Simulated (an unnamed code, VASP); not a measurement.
# Cross-check of SnS2 between VASP and the unnamed code, part 2 of 3

Wanted: the spread between two codes on one cell, functional and k mesh. The cell is taken from a series of runs on this material, whose earlier steps may have relaxed, scaled, displaced or heated it; both programs get it as it stands.

VASP 6.6.1 and the unnamed code.

So far: The structure; the unnamed code: zone-centre phonons, PBE, pair 1.

**3. VASP: zone-centre phonons, PBE, pair 1**

Level of this step: PBE; plane waves and PAW (Sn_d, S) (VASP).

The same cell, functional and mesh now go to VASP, with its own data sets.

Lines of VASP's logs that name or quote its potential files are left out.

INCAR reads:

```
SYSTEM = SnS2
PREC = Accurate
ENCUT = 500
EDIFF = 1E-08
NELM = 120
ISMEAR = 0
SIGMA = 0.01
LREAL = .FALSE.
ALGO = Normal
GGA = PE
NBANDS = 19
LORBIT = 11
LWAVE = .FALSE.
LCHARG = .FALSE.
ISIF = 2
IBRION = 8
LASPH = .TRUE.
GGA_COMPAT = .FALSE.
EFERMI = MIDGAP
NELMDL = -8
KPAR = 2
```

POSCAR reads:

```
SnS2
1.0
    3.5423898704      0.0000000000      0.0000000000
   -1.7711949352      3.0677996179      0.0000000000
    0.0000000000      0.0000000000     30.0000000000
Sn S
1 2
Direct
    0.3333333333      0.6666666667      0.3333333333
    0.6666666666      0.3333333334      0.3874454017
    0.6666666666      0.3333333334      0.2792212648
```

KPOINTS reads:

```
Automatic mesh
0
Gamma
9 9 1
0 0 0
```

Potentials, in the order of the species: Sn_d and S (PBE family, release 64).

Started as:

```
> mpirun -np 2 vasp_std
```

Numbers of over 12 decimals in the logs are rounded to 6 here.

The program printed:

```text
[banner, memory and clock lines left out]
running    2 mpi-ranks, on    1 nodes
 distrk:  each k-point on    1 cores,    2 groups
 distr:  one band on    1 cores,    1 groups

 POSCAR found type information on POSCAR SnS
 POSCAR found :  2 types and       3 ions
 LDA part: xc-table for (Slater+PW92), standard interpolation
 POSCAR, INCAR and KPOINTS ok, starting setup
 FFT: planning ... GRIDC
 FFT: planning ... GRID_SOFT
 FFT: planning ... GRID
 WAVECAR not read
 entering main loop
       N       E                     dE             d eps       ncg     rms          rms(c)
DAV:   1     0.185381544946E+03    0.18538E+03   -0.10551E+04   544   0.102E+03
DAV:   2     0.101978351408E+02   -0.17518E+03   -0.17082E+03   615   0.227E+02
DAV:   3    -0.123029080570E+02   -0.22501E+02   -0.22433E+02   588   0.937E+01
DAV:   4    -0.129484131342E+02   -0.64551E+00   -0.64469E+00   733   0.188E+01
DAV:   5    -0.129583106346E+02   -0.98975E-02   -0.98965E-02   687   0.224E+00
DAV:   6    -0.129586738513E+02   -0.36322E-03   -0.36322E-03   708   0.330E-01
DAV:   7    -0.129586786905E+02   -0.48391E-05   -0.48391E-05   686   0.384E-02
DAV:   8    -0.129586788601E+02   -0.16962E-06   -0.16957E-06   717   0.631E-03    0.842E+00
DAV:   9    -0.123613731429E+02    0.59731E+00   -0.14131E+00   690   0.121E+01    0.616E+00
DAV:  10    -0.123346966662E+02    0.26676E-01   -0.51167E-01   581   0.439E+00    0.898E-01
DAV:  11    -0.123231068957E+02    0.11590E-01   -0.76330E-02   620   0.252E+00    0.699E-01
DAV:  12    -0.123233123954E+02   -0.20550E-03   -0.49490E-03   515   0.459E-01    0.186E-01
DAV:  13    -0.123233466982E+02   -0.34303E-04   -0.70058E-04   711   0.229E-01    0.115E-01
DAV:  14    -0.123234109763E+02   -0.64278E-04   -0.14336E-04   502   0.733E-02    0.410E-02
[...]
DAV:  22    -0.123235200792E+02   -0.13433E-05   -0.15710E-08   519   0.661E-04    0.244E-04
DAV:  23    -0.123235210931E+02   -0.10139E-05   -0.81323E-09   486   0.456E-04    0.478E-04
DAV:  24    -0.123235218569E+02   -0.76379E-06   -0.14311E-08   458   0.329E-04    0.109E-04
DAV:  25    -0.123235219893E+02   -0.13243E-06   -0.33538E-10   535   0.117E-04    0.107E-04
DAV:  26    -0.123235221186E+02   -0.12929E-06   -0.43862E-10   474   0.955E-05    0.385E-05
DAV:  27    -0.123235221633E+02   -0.44738E-07    0.75340E-11   466   0.627E-05    0.284E-05
DAV:  28    -0.123235221957E+02   -0.32338E-07   -0.36223E-11   462   0.558E-05    0.112E-05
DAV:  29    -0.123235221993E+02   -0.36571E-08    0.26188E-10   419   0.236E-05
   1 F= -.12323522E+02 E0= -.12323522E+02  d E =0.000000E+00
 Linear response reoptimize wavefunctions to high precision
DAV:   1    -0.123235222014E+02   -0.20464E-08    0.31290E-10   447   0.155E-05
DAV:   2    -0.123235222014E+02   -0.27285E-10    0.31371E-10   357   0.750E-06
 Linear response DOF=           4
 Linear response progress:
  Degree of freedom:   1/  4
       N       E                     dE             d eps       ncg     rms          rms(c)
RMM:   1    -0.205382912068E+00   -0.20538E+00    0.10660E+00  1832   0.150E+01
RMM:   2    -0.210547396364E+00   -0.51645E-02   -0.16728E-02  2753   0.103E+00    0.904E-02
RMM:   3    -0.210407904794E+00    0.13949E-03   -0.14601E-03  2951   0.264E-01    0.504E-02
RMM:   4    -0.210064747217E+00    0.34316E-03   -0.14036E-04  3031   0.927E-02    0.214E-02
RMM:   5    -0.209924692747E+00    0.14005E-03   -0.26052E-05  3034   0.370E-02    0.549E-03
RMM:   6    -0.209926651492E+00   -0.19587E-05   -0.37814E-06  3341   0.148E-02    0.218E-03
RMM:   7    -0.209934140375E+00   -0.74889E-05   -0.25993E-07  3384   0.584E-03    0.419E-04
RMM:   8    -0.209937421555E+00   -0.32812E-05   -0.11258E-07  3522   0.249E-03    0.106E-04
RMM:   9    -0.209937985982E+00   -0.56443E-06    0.18026E-08  3399   0.101E-03    0.488E-05
RMM:  10    -0.209937987998E+00   -0.20169E-08    0.88828E-08  3522   0.481E-04    0.130E-05
 first order change of Fermi-energy  -0.18489E+00
 force on displaced ion       1 direction 1 :  -5.797  -0.000   0.000
 Linear response progress:
  Degree of freedom:   2/  4
       N       E                     dE             d eps       ncg     rms          rms(c)
RMM:   1    -0.241943507128E+00   -0.24194E+00    0.11301E+00   550   0.146E+01
RMM:   2    -0.245175959814E+00   -0.32325E-02   -0.18053E-02   818   0.107E+00    0.216E-01
RMM:   3    -0.243888160190E+00    0.12878E-02   -0.23806E-03   893   0.328E-01    0.113E-01
RMM:   4    -0.243039304834E+00    0.84886E-03   -0.47237E-04   895   0.149E-01    0.644E-02
RMM:   5    -0.242493929098E+00    0.54538E-03   -0.15845E-04   881   0.872E-02    0.235E-02
RMM:   6    -0.242438146509E+00    0.55783E-04   -0.38652E-06   965   0.312E-02    0.121E-02
RMM:   7    -0.242532733451E+00   -0.94587E-04   -0.39356E-06   899   0.163E-02    0.291E-03
RMM:   8    -0.242539394203E+00   -0.66608E-05   -0.11706E-06   937   0.509E-03    0.101E-03
RMM:   9    -0.242545834446E+00   -0.64402E-05   -0.36944E-08   941   0.211E-03    0.575E-04
RMM:  10    -0.242547656356E+00   -0.18219E-05   -0.53909E-07   906   0.911E-04    0.329E-04
RMM:  11    -0.242548528719E+00   -0.87236E-06    0.86212E-07   899   0.648E-04    0.274E-04
RMM:  12    -0.242548417858E+00    0.11086E-06   -0.89021E-07   929   0.363E-04    0.168E-04
RMM:  13    -0.242547087951E+00    0.13299E-05    0.14268E-07   919   0.334E-04    0.255E-04
RMM:  14    -0.242547252270E+00   -0.16432E-06   -0.14121E-07   962   0.972E-05    0.960E-05
RMM:  15    -0.242547542433E+00   -0.29016E-06   -0.16971E-07   919   0.805E-05    0.217E-05
RMM:  16    -0.242547582906E+00   -0.40473E-07    0.84649E-08   933   0.452E-05    0.185E-05
RMM:  17    -0.242547576894E+00    0.60118E-08   -0.30625E-08   874   0.439E-05    0.522E-06
 first order change of Fermi-energy  -0.14905E-02
 force on displaced ion       1 direction 3 :   0.000  -0.000 -18.831
 Linear response progress:
  Degree of freedom:   3/  4
       N       E                     dE             d eps       ncg     rms          rms(c)
RMM:   1    -0.100290181691E+00   -0.10029E+00    0.48341E-03  3560   0.180E+00
RMM:   2    -0.995320429862E-01    0.75814E-03   -0.43632E-03  2743   0.429E-01    0.125E-01
RMM:   4    -0.100445128002E+00   -0.44208E-03   -0.93903E-05  3055   0.584E-02    0.146E-02
RMM:   5    -0.100534665273E+00   -0.89537E-04   -0.80930E-06  3188   0.186E-02    0.675E-03
RMM:   6    -0.100517919517E+00    0.16746E-04   -0.98728E-07  3174   0.574E-03    0.310E-03
RMM:   7    -0.100532942891E+00   -0.15023E-04   -0.14325E-06  3158   0.255E-03    0.322E-04
RMM:   8    -0.100531117109E+00    0.18258E-05    0.12578E-07  3415   0.782E-04    0.143E-04
RMM:   9    -0.100530242964E+00    0.87415E-06    0.36722E-07  3230   0.269E-04    0.378E-05
RMM:  10    -0.100530709003E+00   -0.46604E-06    0.10521E-07  3458   0.102E-04    0.218E-05
RMM:  11    -0.100530761236E+00   -0.52233E-07    0.29518E-07  3455   0.414E-05    0.118E-05
RMM:  12    -0.100530763583E+00   -0.23473E-08    0.57162E-08  3372   0.236E-05    0.350E-06
 first order change of Fermi-energy   0.92345E-01
 force on displaced ion       2 direction 1 :  -0.760  -0.001  -0.000
 Linear response progress:
  Degree of freedom:   4/  4
       N       E                     dE             d eps       ncg     rms          rms(c)
RMM:   1    -0.147185496908E+00   -0.14719E+00    0.19908E-03  1019   0.196E+00
RMM:   2    -0.143867531957E+00    0.33180E-02   -0.55059E-03   878   0.412E-01    0.196E-01
RMM:   3    -0.143643705558E+00    0.22383E-03   -0.54429E-04   919   0.132E-01    0.871E-02
RMM:   4    -0.143606310853E+00    0.37395E-04   -0.12924E-04   914   0.617E-02    0.438E-02
RMM:   5    -0.143632191367E+00   -0.25881E-04   -0.27383E-05   932   0.292E-02    0.138E-02
RMM:   6    -0.143637772439E+00   -0.55811E-05   -0.26136E-06   936   0.985E-03    0.481E-03
RMM:   7    -0.143636532469E+00    0.12400E-05   -0.85802E-07   885   0.461E-03    0.116E-03
RMM:   8    -0.143640521188E+00   -0.39887E-05   -0.74032E-07   948   0.176E-03    0.736E-04
RMM:   9    -0.143642879255E+00   -0.23581E-05   -0.13018E-06   913   0.821E-04    0.239E-04
RMM:  10    -0.143644532836E+00   -0.16536E-05    0.10160E-06   852   0.675E-04    0.214E-04
RMM:  11    -0.143645323315E+00   -0.79048E-06   -0.22857E-06   953   0.386E-04    0.111E-04
RMM:  12    -0.143647011197E+00   -0.16879E-05   -0.33221E-07   942   0.394E-04    0.780E-05
RMM:  13    -0.143647382221E+00   -0.37102E-06    0.99421E-07   961   0.195E-04    0.427E-05
RMM:  14    -0.143647390433E+00   -0.82120E-08   -0.12940E-07   907   0.166E-04    0.153E-05
RMM:  15    -0.143647471949E+00   -0.81516E-07   -0.15183E-08   963   0.776E-05    0.935E-06
RMM:  16    -0.143647528626E+00   -0.56677E-07    0.35447E-08   915   0.785E-05    0.453E-06
RMM:  17    -0.143647541090E+00   -0.12464E-07    0.78115E-08   913   0.423E-05    0.295E-06
RMM:  18    -0.143647538491E+00    0.25982E-08    0.58647E-09   918   0.420E-05    0.183E-06
 first order change of Fermi-energy   0.62988E-01
 force on displaced ion       2 direction 3 :  -0.000   0.000 -12.131
 Linear response finished
```

From OUTCAR (step 3):

```text
ion  position               nearest neighbor table
   1  0.333  0.667  0.333-   2 2.61   2 2.61   2 2.61   3 2.61   3 2.61   3 2.61
   2  0.667  0.333  0.387-   1 2.61   1 2.61   1 2.61
   3  0.667  0.333  0.279-   1 2.61   1 2.61   1 2.61

  LATTYP: Found a hexagonal cell.
 ALAT       =     3.5423898704
 C/A-ratio  =     8.4688589053

 Subroutine GETGRP returns: Found 12 space group operations
 (whereof  6 operations were pure point group operations)

The static configuration has the point symmetry C_3v.
 The point group associated with its full space group is D_3h.

 Found     12 irreducible k-points:

   k-points           NKPTS =     12   k-points in BZ     NKDIM =     12   number of bands    NBANDS=     19

   dimension x,y,z NGX =    28 NGY =   28 NGZ =  224
   dimension x,y,z NGXF=    56 NGYF=   56 NGZF=  448

   ENCUT  =  500.0 eV  36.75 Ry    6.06 a.u.   6.46  6.46 54.70*2*pi/ulx,y,z

   NELECT =      26.0000    total number of electrons

 k-points in reciprocal lattice and weights: Automatic mesh
   0.00000000  0.00000000  0.00000000       0.012
   0.11111111  0.00000000  0.00000000       0.074
   0.22222222  0.00000000  0.00000000       0.074
   0.33333333  0.00000000  0.00000000       0.074
   0.44444444  0.00000000  0.00000000       0.074
   0.11111111  0.11111111  0.00000000       0.074
   0.22222222  0.11111111  0.00000000       0.148
   0.33333333  0.11111111  0.00000000       0.148
   0.44444444  0.11111111  0.00000000       0.074
   0.22222222  0.22222222  0.00000000       0.074
   0.33333333  0.22222222  0.00000000       0.148
   0.33333333  0.33333333  0.00000000       0.025

 average (electrostatic) potential at core
       1-110.9461       2 -94.6939       3 -94.6939

  Total        1.6122873      1.6122873     -0.0612328      0.0000000     -0.0000000      0.0000000
  in kB        7.9233423      7.9233423     -0.3009192      0.0000000     -0.0000000      0.0000000
  external PRESSURE =       5.1819218 kB  Pullay stress =       0.0000000 kB

  energy-cutoff  :      500.00
  volume of cell :      326.02
      direct lattice vectors                 reciprocal lattice vectors
     3.542389870  0.000000000  0.000000000     0.282295297  0.162983266  0.000000000
    -1.771194935  3.067799618  0.000000000     0.000000000  0.325966531  0.000000000
     0.000000000  0.000000000 30.000000000     0.000000000  0.000000000  0.033333333

 POSITION                                       TOTAL-FORCE (eV/Angst)
 -----------------------------------------------------------------------------------
     -0.00000      2.04520     10.00000         0.000000      0.000000      0.000000
      1.77119      1.02260     11.62336        -0.000000     -0.000000     -0.011004
      1.77119      1.02260      8.37664         0.000000      0.000000      0.011004
 -----------------------------------------------------------------------------------
    total drift:                                0.000001     -0.000000      0.000041

 Eigenvectors and eigenvalues of the dynamical matrix
 ----------------------------------------------------

   1 f  =   10.630876 THz    66.795765 2PiTHz  354.607857 cm-1    43.965751 meV
             X         Y         Z           dx          dy          dz
     -0.000000  2.045200 10.000000    -0.000000   -0.000000    0.000000
      1.771195  1.022600 11.623362     0.000000    0.000000   -0.707107
      1.771195  1.022600  8.376638     0.000000    0.000000    0.707107

   2 f  =   10.519989 THz    66.099042 2PiTHz  350.909071 cm-1    43.507160 meV
             X         Y         Z           dx          dy          dz
     -0.000000  2.045200 10.000000    -0.000000   -0.000000    0.591878
      1.771195  1.022600 11.623362     0.000000    0.000000   -0.569947
      1.771195  1.022600  8.376638     0.000000    0.000000   -0.569947

   3 f  =    5.819844 THz    36.567158 2PiTHz  194.129099 cm-1    24.068930 meV
             X         Y         Z           dx          dy          dz
     -0.000000  2.045200 10.000000     0.000002    0.593582    0.000000
      1.771195  1.022600 11.623362    -0.000002   -0.569061    0.000000
      1.771195  1.022600  8.376638    -0.000002   -0.569061    0.000000

   4 f  =    5.819844 THz    36.567158 2PiTHz  194.129099 cm-1    24.068930 meV
             X         Y         Z           dx          dy          dz
     -0.000000  2.045200 10.000000     0.593582   -0.000002    0.000000
      1.771195  1.022600 11.623362    -0.569061    0.000002   -0.000000
      1.771195  1.022600  8.376638    -0.569061    0.000002   -0.000000

   5 f/i=    0.004752 THz     0.029858 2PiTHz    0.158510 cm-1     0.019653 meV
             X         Y         Z           dx          dy          dz
     -0.000000  2.045200 10.000000    -0.000000    0.000000   -0.806027
      1.771195  1.022600 11.623362    -0.000000    0.000000   -0.418521
      1.771195  1.022600  8.376638    -0.000000    0.000000   -0.418521

   6 f/i=    0.009685 THz     0.060851 2PiTHz    0.323047 cm-1     0.040053 meV
             X         Y         Z           dx          dy          dz
     -0.000000  2.045200 10.000000     0.368879   -0.715254   -0.000000
      1.771195  1.022600 11.623362     0.192387   -0.373038   -0.000000
      1.771195  1.022600  8.376638     0.192387   -0.373038   -0.000000

   7 f/i=    0.009685 THz     0.060851 2PiTHz    0.323047 cm-1     0.040053 meV
             X         Y         Z           dx          dy          dz
     -0.000000  2.045200 10.000000    -0.715254   -0.368879   -0.000000
      1.771195  1.022600 11.623362    -0.373038   -0.192387   -0.000000
      1.771195  1.022600  8.376638    -0.373038   -0.192387   -0.000000

   8 f/i=    3.217493 THz    20.216105 2PiTHz  107.324014 cm-1    13.306476 meV
             X         Y         Z           dx          dy          dz
     -0.000000  2.045200 10.000000    -0.000000    0.000000   -0.000000
      1.771195  1.022600 11.623362    -0.707107   -0.000028    0.000000
      1.771195  1.022600  8.376638     0.707107    0.000028   -0.000000

   9 f/i=    3.217493 THz    20.216105 2PiTHz  107.324014 cm-1    13.306476 meV
             X         Y         Z           dx          dy          dz
     -0.000000  2.045200 10.000000    -0.000000   -0.000000    0.000000
      1.771195  1.022600 11.623362     0.000028   -0.707107    0.000000
      1.771195  1.022600  8.376638    -0.000028    0.707107    0.000000

 ELASTIC MODULI CONTR FROM IONIC RELAXATION (kBar)
 Direction    XX          YY          ZZ          XY          YZ          ZX
 --------------------------------------------------------------------------------
 XX          -9.1740     -3.1526    -48.6879      0.0000      0.0000     -0.0000
 YY          -3.1526     -9.1740    -48.6879     -0.0000     -0.0000      0.0000
 ZZ         -48.6879    -48.6879   -384.6160     -0.0000      0.0000      0.0000
 XY           0.0000     -0.0000     -0.0000     -3.0107     -0.0000      0.0000
 YZ           0.0000      0.0000      0.0000     -0.0000     -0.0000     -0.0000
 ZX          -0.0000      0.0000      0.0000      0.0000      0.0000     -0.0000
 --------------------------------------------------------------------------------
```

**4. Side by side**

Known differences besides the potentials themselves: fixed occupations in the unnamed code, narrow Gaussian smearing in VASP; the unnamed code cuts the interaction across the vacuum, VASP repeats the sheet without a dipole correction; the cutoff is 420 eV in the unnamed code and 500 eV in VASP. Total energies have different zeros and are not compared.

The two programs side by side:

```csv
quantity,unnamed code,VASP,difference
"optical mode 1 to 2 (imaginary, printed as negative) (cm⁻¹)",-104.3,-107.3,+3.1
optical mode 3 to 4 (cm⁻¹),195.0,194.1,+0.46 %
optical mode 5 (cm⁻¹),351.0,350.9,+0.02 %
optical mode 6 (cm⁻¹),355.0,354.6,+0.10 %
```

Modes are paired by rising frequency, not by their patterns, so a pair may set unlike modes beside each other; they are those without the splitting of longitudinal modes. Where the cell holds vacuum, a pressure given here is an average over it and none of the material.

**5. The unnamed code: zone-centre phonons, PBE, pair 2**

Second derivatives magnify differences that forces hide, and they need a tight electronic threshold.

The cell is taken from a series of runs on this material, whose earlier steps may have relaxed, scaled, displaced or heated it; both programs get it as it stands.

input.yaml reads:

```yaml
crystal:
  lattice:
    - [3.506243035, 0.0, 0.0]
    - [-1.7531215175, 3.1304077733, 0.0]
    - [0.0, 0.0, 30.0]
  atoms:
    - { symbol: Sn, position: [0.3344202027, 0.6688404055, 0.3333333333] }
    - { symbol: S, position: [0.6661232319, 0.3322464639, 0.387383584] }
    - { symbol: S, position: [0.6661232319, 0.3322464639, 0.2792830827] }
  periodic: [true, true, false]
kpoints:
  mp_grid: { grid: [9, 9, 1] }
hamiltonian:
  xc: pbe
  pseudopotentials: { kind: paw, paw: { folder: soft_1 } }
scf:
  occupations: { method: fixed }
output:
  eigenvalues: true
phonons:
  method: dfpt
```

Started as:

```
> dft run input.yaml --threads 4 --pin off --max-ram 16384MiB --backend cpu --events-out ev --progress --plain --runs-dir out
```

The program printed:

```text
zone centre: on kpoints.mp_grid the ground state, and the responses unless they are solved on pairs of k-points, stand on 25 of the mesh's 81 k-points, reduced under 2 symmetry operations, with k and −k counted as one. Each operation leaves every solved displacement unchanged or reverses it
[...]
Crystal: 3 atoms, lattice volume = 329.279 Å³
[...]
k-point 2: bands = [... 9 lower, -8.5399, -7.6195, -7.3724, -6.4793, -4.2563, -2.5627, -0.3999, -0.3577]
  k-point 24: bands = [... 9 lower, -9.7578, -9.6547, -7.6933, -6.8401, -4.5783, -2.8210, -0.8727, -0.1027]
  ° read free of the cell's end (the report's vacuum.weakly_bound_levels)
[...]
ASR residual: 4.630e-5 → 0.000e0 eV/Å²; symmetrization residual: 5.120e-6 eV/Å²
  ASR residual per site (eV/Å²): 1.45e-5 4.63e-5 4.63e-5
  Γ frequencies (cm⁻¹): -115.02 -101.85 0.00 0.00 0.00 188.96 195.43 346.81 353.69
[...]
[key lines of the parts left out:]
SCF converged after 11 iterations
Free energy (F): -7828.670423 eV
Fermi energy:    -6.214003 eV
```

Run time: 34 s. Hardware: 4 threads of Arm Neoverse V1, shared host; peak memory 0.94 GiB.

(Continued in part 3 of 3.)

[Lines on the potential files, build, host, timing and source positions are cut from VASP's logs without a mark.]

[Logs are printed without paths, hosts, clocks, repeated set-up lines and the standing remarks that a program may print on its own settings, such as how far it seeks lower states.]

[Hosts, paths, dates, database ids (printed as entryN), source tags and the programs' standing remarks are cut or masked in the printed files.]

[VASP runs that did not converge can be left out without a line of their own.]
